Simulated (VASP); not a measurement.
These are PBEsol GGA, VASP's PBE PAW potentials (set 64) (plane waves; VASP) values and carry that method's errors.

VASP ran on this input.

### KPOINTS
```
Automatic mesh
0
gamma
10 10 10
```

**INCAR**
```
# general
SYSTEM =ScB
PREC   =Accurate
ENCUT  =520
LREAL  =F
LASPH  =T

# electronic loop
EDIFF  =1E-6
NELM   =100
ALGO   =Normal
LMAXMIX=4

# smearing
ISMEAR =1
SIGMA  =0.1

# functional
GGA    =PS

# ions
IBRION =2
NSW    =60
ISIF   =3
EDIFFG =-0.01

# output
LWAVE  =F
LCHARG =F
```

**POSCAR**
```
ScB
1
    0.0000000000     2.9329390000     2.9329390000
    2.9329390000     0.0000000000     2.9329390000
    2.9329390000     2.9329390000     0.0000000000
Sc B
1 1
Direct
  0.0000000000   0.0000000000   0.0000000000
  0.2500000000   0.2500000000   0.2500000000
```

POTCAR, in this order: Sc_sv B (PBE.64 set). Program: vasp_std.

Energy and stress use the plane-wave basis of the starting cell.

Question: Predict the energy per atom (σ→0), volume per atom, band gap (on the k-mesh).

Answer: 
The energy per atom (σ→0) comes out as -5.782 eV/atom and the band gap (on the k-mesh) is none (metal, semimetal or under 0.01 eV). The volume per atom is 18.93 Å³/atom.

### OSZICAR
```
...
       N       E                     dE             d eps       ncg     rms          rms(c)
DAV:   1    -0.115675779776E+02   -0.35294E-02   -0.93973E-02  1172   0.526E+00    0.437E-01
DAV:   2    -0.115644401209E+02    0.31379E-02   -0.10395E-02  1574   0.175E+00    0.990E-02
DAV:   3    -0.115642491171E+02    0.19100E-03   -0.33863E-04  1659   0.236E-01    0.473E-02
DAV:   4    -0.115642167890E+02    0.32328E-04   -0.11362E-04  1508   0.962E-02    0.155E-02
DAV:   5    -0.115642158999E+02    0.88914E-06   -0.14617E-05  1757   0.332E-02    0.499E-03
DAV:   6    -0.115642150094E+02    0.89045E-06   -0.48896E-06  1503   0.189E-02
   5 F= -.11564215E+02 E0= -.11563527E+02  d E =-.166476E-03
```

The structure was generated: ScB was put into the zinc blende type (F-43m), which need not be its known phase. This run relaxes it without spin polarisation, so a magnetic state, which could be lower in energy, wasn't tried. Symmetry was kept, so distortions that lower it aren't found.
